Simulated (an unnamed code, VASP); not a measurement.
# HfO2 in two plane-wave programs

Aim: how closely do two programs agree when they are given the same cell, functional and k mesh? The cell is taken from a series of runs on this material, whose earlier steps may have relaxed, scaled, displaced or heated it; both programs get it as it stands.

Calculated with the unnamed code; plane waves, with VASP 6.6.1 beside it; PBEsol.

**1. Set-up**

The cell holds 3 atoms: 1 Hf and 2 O. Its edges and angles: a = 3.084 Å, b = 3.084 Å, c = 28.700 Å, α = 90.0°, β = 90.0°, γ = 120.0°. It derives from HfO2. Vacuum lies along c.

Coordinates:

```
Hf O
1.0
     3.08377    0.00000    0.00000
    -1.54188    2.67062    0.00000
     0.00000    0.00000   28.70000
Hf O
1 2
Direct
  0.33333 0.66667 0.34843
  0.57467 0.35382 0.38877
  0.75866 0.31284 0.30810
```

**2. VASP: single point, PBEsol, pair 1**

With cell and atoms fixed, the geometry can't cause a difference; cores, projectors, grids and the points listed under the comparison can.

Lines of VASP's logs that name or quote its potential files are left out.

INCAR

```
SYSTEM = HfO2
PREC = Accurate
ENCUT = 520
EDIFF = 1E-06
NELM = 120
ISMEAR = 0
SIGMA = 0.02
LREAL = .FALSE.
ALGO = Normal
GGA = PS
NBANDS = 17
LASPH = .TRUE.
LORBIT = 11
LWAVE = .FALSE.
LCHARG = .FALSE.
ISIF = 2
LDIPOL = .TRUE.
IDIPOL = 3
DIPOL = 0.5 0.5 0.348
LVHAR = .TRUE.
GGA_COMPAT = .FALSE.
EFERMI = MIDGAP
NELMDL = -8
KPAR = 2
```

POSCAR

```
HfO2
1.0
    3.0837656031      0.0000000000      0.0000000000
   -1.5418828015      2.6706193516      0.0000000000
    0.0000000000      0.0000000000     28.7000000000
Hf O
1 2
Direct
    0.3333333333      0.6666666667      0.3484320557
    0.5746705203      0.3538227483      0.3887651227
    0.7586628131      0.3128439184      0.3080989888
```

KPOINTS

```
Automatic mesh
0
Gamma
12 12 1
0 0 0
```

PAW data sets: Hf_pv and O (PBE family, release 64).

Command:

```console
$ mpirun -np 2 vasp_std
```

Numbers of over 12 decimals in the logs are rounded to 6 here.

Log:

```text
[banner, memory and clock lines left out]
running    2 mpi-ranks, on    1 nodes
 distrk:  each k-point on    1 cores,    2 groups
 distr:  one band on    1 cores,    1 groups

 POSCAR found type information on POSCAR HfO
 POSCAR found :  2 types and       3 ions
|                                                                             |
|               ----> ADVICE to this user running VASP <----                  |
|                                                                             |
|     You enforced a specific xc type in the INCAR file but a different       |
|     [... a line on the potential file left out ...]
|     I HOPE YOU KNOW WHAT YOU ARE DOING!                                     |
|                                                                             |

 LDA part: xc-table for (Slater+PW92), standard interpolation
 POSCAR, INCAR and KPOINTS ok, starting setup
 FFT: planning ... GRIDC
 FFT: planning ... GRID_SOFT
 FFT: planning ... GRID
 WAVECAR not read
 entering main loop
       N       E                     dE             d eps       ncg     rms          rms(c)
DAV:   1     0.146746184890E+03    0.14675E+03   -0.10330E+04  3108   0.960E+02
DAV:   2    -0.140442265265E+02   -0.16079E+03   -0.15426E+03  3386   0.221E+02
DAV:   3    -0.335661246846E+02   -0.19522E+02   -0.19449E+02  3273   0.811E+01
DAV:   4    -0.338609513646E+02   -0.29483E+00   -0.29372E+00  3709   0.112E+01
DAV:   5    -0.338644324085E+02   -0.34810E-02   -0.34779E-02  3472   0.115E+00
DAV:   6    -0.338645210008E+02   -0.88592E-04   -0.88554E-04  3692   0.177E-01
DAV:   7    -0.338645243044E+02   -0.33036E-05   -0.33033E-05  3541   0.317E-02
DAV:   8    -0.338645244438E+02   -0.13935E-06   -0.13931E-06  3573   0.645E-03    0.635E+01
DAV:   9    -0.295437945576E+02    0.43207E+01   -0.25075E+01  2965   0.336E+01    0.520E+01
DAV:  10    -0.296341223798E+02   -0.90328E-01   -0.60138E+00  2675   0.162E+01    0.128E+01
DAV:  11    -0.292179266958E+02    0.41620E+00   -0.21217E+00  3113   0.930E+00    0.153E+00
DAV:  12    -0.292143855723E+02    0.35411E-02   -0.82787E-02  3335   0.214E+00    0.203E+00
DAV:  13    -0.292141573564E+02    0.22822E-03   -0.35347E-03  3741   0.467E-01    0.518E-01
DAV:  14    -0.292142967716E+02   -0.13942E-03   -0.17453E-03  3404   0.295E-01    0.505E-01
[...]
DAV:  20    -0.292149201198E+02   -0.54621E-04   -0.38570E-06  3534   0.874E-03    0.399E-03
DAV:  21    -0.292149505272E+02   -0.30407E-04   -0.59508E-07  3150   0.461E-03    0.494E-03
DAV:  22    -0.292150003347E+02   -0.49808E-04   -0.25074E-06  2916   0.518E-03    0.250E-03
DAV:  23    -0.292150176893E+02   -0.17355E-04   -0.82931E-07  3023   0.288E-03    0.398E-04
DAV:  24    -0.292150238732E+02   -0.61840E-05   -0.95658E-08  3138   0.116E-03    0.263E-04
DAV:  25    -0.292150265079E+02   -0.26347E-05   -0.39313E-08  2836   0.677E-04    0.573E-04
DAV:  26    -0.292150282215E+02   -0.17136E-05   -0.21949E-08  2951   0.492E-04    0.906E-05
DAV:  27    -0.292150284583E+02   -0.23674E-06   -0.18471E-09  2566   0.190E-04
   1 F= -.29215028E+02 E0= -.29215028E+02  d E =0.000000E+00
```

OUTCAR, selected parts (step 2):

```text
ion  position               nearest neighbor table
   1  0.333  0.667  0.348-   2 1.88   3 1.93   3 2.10   2 2.19   2 2.34   3 2.38
   2  0.575  0.354  0.389-   1 1.88   1 2.19   1 2.34
   3  0.759  0.313  0.308-   1 1.93   1 2.10   1 2.38

  LATTYP: Found a hexagonal cell.
 ALAT       =     3.0837656031
 C/A-ratio  =     9.3068033352

 Subroutine GETGRP returns: Found  1 space group operations
 (whereof  1 operations were pure point group operations)

The static configuration has the point symmetry C_1 .

 Found     74 irreducible k-points:

   k-points           NKPTS =     74   k-points in BZ     NKDIM =     74   number of bands    NBANDS=     17

   dimension x,y,z NGX =    24 NGY =   24 NGZ =  216
   dimension x,y,z NGXF=    48 NGYF=   48 NGZF=  432

   ENCUT  =  520.0 eV  38.22 Ry    6.18 a.u.   5.73  5.73 53.36*2*pi/ulx,y,z

   NELECT =      22.0000    total number of electrons

 k-points in reciprocal lattice and weights: Automatic mesh
   0.00000000  0.00000000  0.00000000       0.007
   0.08333333  0.00000000  0.00000000       0.014
   0.00000000  0.08333333  0.00000000       0.014
  -0.08333333  0.08333333  0.00000000       0.014
   0.16666667  0.00000000  0.00000000       0.014
   0.00000000  0.16666667  0.00000000       0.014
  -0.16666667  0.16666667  0.00000000       0.014
   0.25000000  0.00000000  0.00000000       0.014
   0.00000000  0.25000000  0.00000000       0.014
[...]
-0.41666667 -0.25000000  0.00000000       0.014
   0.33333333  0.33333333  0.00000000       0.014

 dipolmoment           0.000000      0.000000     -0.003650 electrons x Angstroem

 average (electrostatic) potential at core
       1 -46.9670       2 -80.2969       3 -80.2028

 E-fermi :  -5.2569

 k-point     1 :       0.0000    0.0000    0.0000
  band No.  band energies     occupation
    ...
      7      -9.6955      2.00000
      8      -9.6807      2.00000
      9      -8.3142      2.00000
     10      -8.2824      2.00000
     11      -6.9733      2.00000
     12      -3.1636      0.00000
     13      -0.9867      0.00000
     14      -0.8768      0.00000
     15      -0.5936      0.00000
     16       1.1890      0.00000
    ...

 k-point     2 :       0.0833    0.0000    0.0000
  band No.  band energies     occupation
    ...
      7      -9.8674      2.00000
      8      -9.6002      2.00000
      9      -8.4213      2.00000
     10      -8.3389      2.00000
     11      -6.9610      2.00000
     12      -2.9946      0.00000
     13      -1.2471      0.00000
     14      -0.7797      0.00000
     15      -0.2517      0.00000
     16       1.2171      0.00000
    ...

 k-point     3 :       0.0000    0.0833    0.0000
  band No.  band energies     occupation
    ...
      7      -9.8850      2.00000
      8      -9.5918      2.00000
      9      -8.3899      2.00000
     10      -8.3650      2.00000
     11      -6.9501      2.00000
     12      -2.9515      0.00000
     13      -1.3050      0.00000
     14      -0.9973      0.00000
     15      -0.1065      0.00000
     16       1.2488      0.00000
    ...

  Total        3.1638195      2.2884307      0.2293651     -0.2772231     -0.4133499      2.2405120
  in kB       21.4460358     15.5121897      1.5547578     -1.8791645     -2.8019035     15.1873711
  external PRESSURE =      12.8376611 kB  Pullay stress =       0.0000000 kB

  energy-cutoff  :      520.00
  volume of cell :      236.36
      direct lattice vectors                 reciprocal lattice vectors
     3.083765603  0.000000000  0.000000000     0.324278862  0.187222488  0.000000000
    -1.541882801  2.670619352  0.000000000     0.000000000  0.374444976  0.000000000
     0.000000000  0.000000000 28.700000000     0.000000000  0.000000000  0.034843206

 POSITION                                       TOTAL-FORCE (eV/Angst)
 -----------------------------------------------------------------------------------
     -0.00000      1.78041     10.00000        -0.844589      2.175788     -0.427702
      1.22660      0.94493     11.15756         1.389988     -1.266442      0.335610
      1.85717      0.83549      8.84244        -0.545399     -0.909347      0.092093
 -----------------------------------------------------------------------------------
    total drift:                                0.000019     -0.000051      0.000157

  FREE ENERGIE OF THE ION-ELECTRON SYSTEM (eV)
  ---------------------------------------------------
  free  energy   TOTEN  =       -29.2150284583 eV

  energy  without entropy=      -29.2150284583  energy(sigma->0) =      -29.21502846

 vacuum level on the upper side and lower side of the slab         1.594         1.675

 total charge
# of ion       s       p       d       tot
------------------------------------------
    1        0.352   6.707   1.819   8.878
    2        1.573   3.458   0.000   5.032
    3        1.572   3.454   0.000   5.026
--------------------------------------------------
tot          3.498  13.619   1.819  18.936

[... 3 further parts left out ...]
```

The run ends at a pressure of 1.28 GPa, with forces up to 2.4 eV/Å.

**3. The unnamed code: single point, PBEsol, pair 1**

The unnamed code runs on its default PAW (the set named soft_2) files.

The same cell, functional, mesh and smearing now go to the unnamed code, which takes its cutoff from its data sets.

input.yaml

```yaml
crystal:
  lattice:
    - [3.0837656031, 0.0, 0.0]
    - [-1.5418828015, 2.6706193516, 0.0]
    - [0.0, 0.0, 28.7]
  atoms:
    - { symbol: Hf, position: [0.3333333333, 0.6666666667, 0.3484320557] }
    - { symbol: O, position: [0.5746705203, 0.3538227483, 0.3887651227] }
    - { symbol: O, position: [0.7586628131, 0.3128439184, 0.3080989888] }
  periodic: [true, true, false]
kpoints:
  mp_grid: { grid: [12, 12, 1] }
hamiltonian:
  xc: pbesol
scf:
  occupations: { method: gaussian, width: 0.02 }
output:
  forces: true
  stress: true
  eigenvalues: true
  write_density: true
  write_potential: true
  elf: true
  volumetric_format: npy
```

Command:

```console
$ dft run input.yaml --threads 8 --pin off --max-ram 14336MiB --backend cpu --events-out ev --progress --plain --runs-dir out
```

Log:

```text
Engine: dft, aarch64-unknown-linux-gnu
Pseudopotentials: kind: paw
Pseudopotential: Hf, paw, valence charge 26, recommended cutoff 420 eV (normal), Hf.paw
Pseudopotential: O, paw, valence charge 6, recommended cutoff 420 eV (normal), O.paw
Functional definition: PBEsol
  exchange = pbesol_x
  correlation = pbesol_c
Crystal: 3 atoms, lattice volume = 236.361 Å³
Basis set: ecut = 420 eV, 4607 PW (Γ), exchange–correlation on 48×48×384 points (8 copies of the dense FFT grid, shifted against one another)
Bands: 23, of which v1, the nominal top of the filled ones, is band 19 counted from 1 (18 counted from 0)
Symmetry: 1 space group operations
Space group: P1 (ITA 1), of the structure as read, at distance tolerance 6.2e-5 Å
k-points: 74 of 144 (time reversal used)
Non-local potential: Hf, projectors of the file, l = 0: 3, l = 1: 2, l = 2: 2, l = 3: 3
Non-local potential: O, projectors of the file, l = 0: 2, l = 1: 2, l = 2: 1
PAW form: soft (Blöchl's): semilocal exchange-correlation on the pseudo side does not see the compensation charge
PAW frozen core: Hf, regenerated for the run's functional, and the local potential with it (the file was generated under x = pbe(κ = 0.804, μ = 0.219515), c = pbe(β = 0.066725))
PAW frozen core: O, regenerated for the run's functional, and the local potential with it (the file was generated under x = pbe(κ = 0.804, μ = 0.219515), c = pbe(β = 0.066725))
PAW one-centre angular grid: Hf, 590 points (default); XC on 64 Gauss nodes
PAW one-centre angular grid: O, 110 points (default); XC on 64 Gauss nodes
Initial density: superposition of atomic densities (neutral atoms: chi_scale 0, normalization atom), corrected by the library's trained network
Initial wavefunctions: pseudopotential atomic-orbital guess
Functional: x = pbesol(κ = 0.804, μ = 0.123457), c = pbesol(β = 0.046)
SCF iter   1: F=—  HF=-16722.754040 eV  |F-HF|=—  |Δ(HF+E_count)|=         —  Δρ=8.47e-3  dr2=1.62e-1  ethr=1.77e-3  ⟨swp⟩=13.6  Hψ=13445  notcnv=0
preconditioner: auto → Resta (q_TF=auto, 2.012 Å⁻¹)  ε∞=1.7  [insulator: Δε(μ)=3.038 eV  Ē_g=17.455 eV  σ=0.020 eV  W_gap=1.00  n_scr=18 (ndim 8)  ℏωp=14.5 eV  f_vac=0.823  D(μ)=0.00/eV (n_scr^D=0)  ε∞_Penn≈1.7  vacuum switching on, ρ_ref=2.2e-2 e/Å³]
SCF iter   2: F=—  HF=-16722.740417 eV  |F-HF|=—  |Δ(HF+E_count)|=   1.36e-2  Δρ=5.93e-3  dr2=7.99e-2  ethr=4.26e-4  ⟨swp⟩=3.7  Hψ=4484  notcnv=0
SCF iter   3: F=—  HF=-16722.723115 eV  |F-HF|=—  |Δ(HF+E_count)|=   1.73e-2  Δρ=1.32e-3  dr2=1.74e-3  ethr=2.10e-4  ⟨swp⟩=3.1  Hψ=3684  notcnv=0
SCF iter   4: F=—  HF=-16722.723622 eV  |F-HF|=—  |Δ(HF+E_count)|=   5.06e-4  Δρ=7.36e-4  dr2=1.93e-3  ethr=4.59e-6  ⟨swp⟩=3.9  Hψ=4999  notcnv=0
SCF iter   5: F=—  HF=-16722.723503 eV  |F-HF|=—  |Δ(HF+E_count)|=   1.18e-4  Δρ=2.82e-4  dr2=3.41e-4  ethr=4.59e-6  ⟨swp⟩=3.3  Hψ=3241  notcnv=0
SCF iter   6: F=—  HF=-16722.723480 eV  |F-HF|=—  |Δ(HF+E_count)|=   2.33e-5  Δρ=8.23e-5  dr2=1.47e-5  ethr=8.96e-7  ⟨swp⟩=3.6  Hψ=3550  notcnv=0
SCF iter   7: F=—  HF=-16722.723586 eV  |F-HF|=—  |Δ(HF+E_count)|=   1.06e-4  Δρ=2.12e-5  dr2=5.72e-7  ethr=3.88e-8  ⟨swp⟩=3.9  Hψ=4400  notcnv=0
SCF iter   8: F=-16722.723587 eV  HF=-16722.723587 eV  |F-HF|=4.57e-9  |Δ(HF+E_count)|=   9.02e-7  Δρ=5.23e-6  dr2=4.15e-8  ethr=2.63e-10  ⟨swp⟩=21.7  Hψ=22633  notcnv=0
SCF 1 converged in 8 iterations: F = -16722.723587 eV  dr2 = 4.15e-8
  Residual-converged pass: ⟨swp⟩=1.1  Hψ=2004  notcnv=0  max |occ|·‖R‖ = 7.1e-9 eV (tolerance 1.0e-8 eV)  dr2=4.15e-8  dr2_onsite=1.97e-8  max |Δocc| = 0.0e0
  greatest PAW one-centre occupation: 0.998 electrons in one spin orbital (limit 2), on the Hf atom at site 0 (counted from 0), in its partial waves of l = 3
WARN: The output density's exchange-correlation potential varies sharply where the density is thin. Do not read a vacuum level from v_tot or v_xc, or from such a field of the output density. On a cell that repeats whose density bears no net charge and no dipole along the vacuum's axis use v_es (v_loc + v_h of the components); under efield.dipole_correction with no amplitude use v_es + v_field, which holds any externa [...]
SCF converged after 8 iterations
Free energy (F): -16722.723587 eV
Harris-Foulkes:  -16722.723587 eV  (|F-HF|=4.57e-9)
Internal energy: -16722.723587 eV  (E = F + TS)
E sigma→0 (E₀):  -16722.723587 eV
Fermi energy:    -6.846681 eV
--- Per-component energies (eV) ---
  E_band       = -845.356607
  E_kinetic    = 775.392405
  E_local      = -105125.109693  (includes V_loc(G=0)·N_el)
  E_nonlocal   = -1139.694968
  E_hartree    = 51875.798724
  E_xc         = -443.967901
  E_vxc        = -453.604006  (∫ρ·V_xc dr)
  E_paw        = -7113.147640  (= ΣΔE_a)
  E_vpaw       = 1346.055302  (= ΣTr[D̂ρ^β])
  E_aug_tail   = 0.004830  (compensation charges beyond the density's cutoff)
  E_ewald      = 44446.678989
  E_core_change = 1.321667  (= ΣΔE_core)
  E_smearing   = -0.000000  (= −TS)
  E_closure    = 0.000000  (closes the sum)
  Σ components = -16722.723587   (vs F -16722.723587, Δ=0.00e0)
--- Forces (eV/Å), atoms counted from 1 ---
  atom   1  Hf    -0.83240901     2.13232339    -0.41854440
  atom   2  O      1.37129240    -1.24367155     0.42971839
  atom   3  O     -0.53886617    -0.88864716    -0.01118753
  max |Σ_I F_I| component: 1.72e-5 eV/Å
--- 2D stress c σ (N/m, compression-positive) ---
        6.743652      -0.521653       0.000000
       -0.521652       5.143133       0.000000
        0.000000       0.000000       0.000000
  P = ½ c Tr σ = 5.9434 N/m
--- Band table (eV; the first three rows and the last of 74) ---
  k-point 0: bands = [... 15 lower, -11.2792, -9.8572, -9.8232, -8.5624, -4.6901, -2.5737, -2.4806, -2.1834]
  k-point 1: bands = [... 15 lower, -11.1893, -9.9345, -9.9087, -8.5399, -4.4887, -2.9038, -2.5857, -1.7009]
  k-point 2: bands = [... 15 lower, -10.9544, -10.1633, -10.0503, -8.4976, -4.4700, -2.8448, -2.6171, -1.0248]
  k-point 73: bands = [... 15 lower, -11.3046, -10.6194, -9.4855, -8.8897, -4.8415, -1.1750, -0.7925, -0.3270]
```

Run time: 8.2 s. Hardware: 8 threads of Arm Neoverse V1, shared host; peak memory 0.84 GiB.

In the SCF lines HF is the Harris–Foulkes energy and dr2 the Hartree energy of the density residual, in eV; the loop may stop once dr2 is under the threshold and the program's other checks hold. Hψ counts applications of the Hamiltonian.

**4. Differences**

Known differences besides the potentials themselves: the unnamed code cuts the interaction across the vacuum, VASP repeats the sheet with a dipole correction (LDIPOL); the data sets hold 38 valence electrons in the unnamed code (on its default PAW (the set named soft_2) files) and 22 in VASP; the cutoff is 420 eV in the unnamed code and 520 eV in VASP; the unnamed code makes its cores anew for this functional, VASP keeps those of its PBE data sets. Total energies have different zeros and are not compared.

Compared:

| quantity | unnamed code | VASP | difference |
| --- | --- | --- | --- |
| gap on the k mesh (eV) | 3.243 | 3.226 | +0.017 |

Forces (eV/Å; atoms numbered as in POSCAR):

| atom | unnamed code x, y, z | VASP x, y, z |
| --- | --- | --- |
| Hf1 | -0.832, 2.132, -0.419 | -0.845, 2.176, -0.428 |
| O2 | 1.371, -1.244, 0.430 | 1.390, -1.266, 0.336 |
| O3 | -0.539, -0.889, -0.011 | -0.545, -0.909, 0.092 |

The forces differ by 51 meV/Å r.m.s., which is 4.7 % of the r.m.s. force of 1.076 eV/Å (both taken over all components). A gap on the mesh is an upper bound, since the band edges may lie between its points; neither run holds spin-orbit coupling, which can move the band edges of a compound of Hf. Where the cell holds vacuum, a pressure given here is an average over it and none of the material.

**5. Other set-ups**

Further runs change the set-up of one program: the unnamed code's method, potentials or start, or VASP's data sets, cutoff or form of LDA. The table gives the unnamed code less VASP for each quantity, since a change that brings one quantity closer may part another.

| run | r.m.s. force difference (meV/Å) | gap on the k mesh (eV) |
| --- | --- | --- |
| as above | 51 | 0.017 |
| VASP with the data sets Hf_sv and O | 58 | 0.016 |

**6. The unnamed code: single point, PBEsol, pair 2**

A single point takes one fixed geometry, so differences don't come from the geometry; what else differs is listed under the comparison. This pair takes another cell of the material, with 9 atoms against 3 for the pair before.

The cell is taken from a series of runs on this material, whose earlier steps may have relaxed, scaled, displaced or heated it; both programs get it as it stands.

input.yaml

```yaml
crystal:
  lattice:
    - [4.6256484046, 2.6706193515, 0.0]
    - [0.0, 5.3412387032, 0.0]
    - [0.0, 0.0, 28.7]
  atoms:
    - { symbol: Hf, position: [1.0, 0.3333333333, 0.3484320557] }
    - { symbol: Hf, position: [0.3333333333, 0.6666666667, 0.3484320557] }
    - { symbol: Hf, position: [0.6666666667, 1.0, 0.3484320557] }
    - { symbol: O, position: [0.3333333333, 1.0, 0.3887651227] }
    - { symbol: O, position: [0.6666666667, 0.3333333333, 0.3887651227] }
    - { symbol: O, position: [0.0, 0.6666666667, 0.3887651227] }
    - { symbol: O, position: [0.3333333333, 1.0, 0.3080989888] }
    - { symbol: O, position: [0.6666666667, 0.3333333333, 0.3080989888] }
    - { symbol: O, position: [0.0, 0.6666666667, 0.3080989888] }
  periodic: [true, true, false]
kpoints:
  mp_grid: { grid: [6, 6, 1] }
hamiltonian:
  xc: pbesol
scf:
  occupations: { method: gaussian, width: 0.02 }
output:
  forces: true
  stress: true
  eigenvalues: true
```

Log:

```text
[...]
Crystal: 9 atoms, lattice volume = 709.082 Å³
Basis set: ecut = 420 eV, 13841 PW (Γ), exchange–correlation on 72×72×384 points (8 copies of the dense FFT grid, shifted against one another)
Bands: 69, of which v1, the nominal top of the filled ones, is band 57 counted from 1 (56 counted from 0)
Symmetry: 36 space group operations
[...]
k-points: 7 of 36 (time reversal used)
[...]
k-point 1: bands = [... 53 lower, -9.8472, -8.4158, -8.4067, -8.3658, -6.1949, -6.1175, -4.4648, -2.9137, ... 8 higher]
  k-point 2: bands = [... 53 lower, -9.9429, -8.3441, -8.2872, -8.2543, -6.1728, -5.9217, -5.0256, -2.1201, ... 8 higher]
  k-point 6: bands = [... 53 lower, -10.1871, -8.2869, -8.2869, -8.2869, -5.8370, -5.8370, -5.8370, -1.6226, ... 8 higher]
  ° read free of the cell's end (the report's vacuum.weakly_bound_levels)
[key lines of the parts left out:]
SCF converged after 8 iterations
Free energy (F): -50168.510494 eV
Fermi energy:    -7.210465 eV
P = ½ c Tr σ = 0.0014 N/m
```

The job ended after 4.6 s (8 threads of Arm Neoverse V1, shared host; peak memory 1.7 GiB).

[end of part 1 of 2]

[Lines on the potential files, build, host, timing and source positions are cut from VASP's logs without a mark.]

[Logs are printed without paths, hosts, clocks, repeated set-up lines and the standing remarks that a program may print on its own settings, such as how far it seeks lower states.]

[Hosts, paths, dates, database ids (printed as entryN), source tags and the programs' standing remarks are cut or masked in the printed files.]

[VASP runs that did not converge can be left out without a line of their own.]
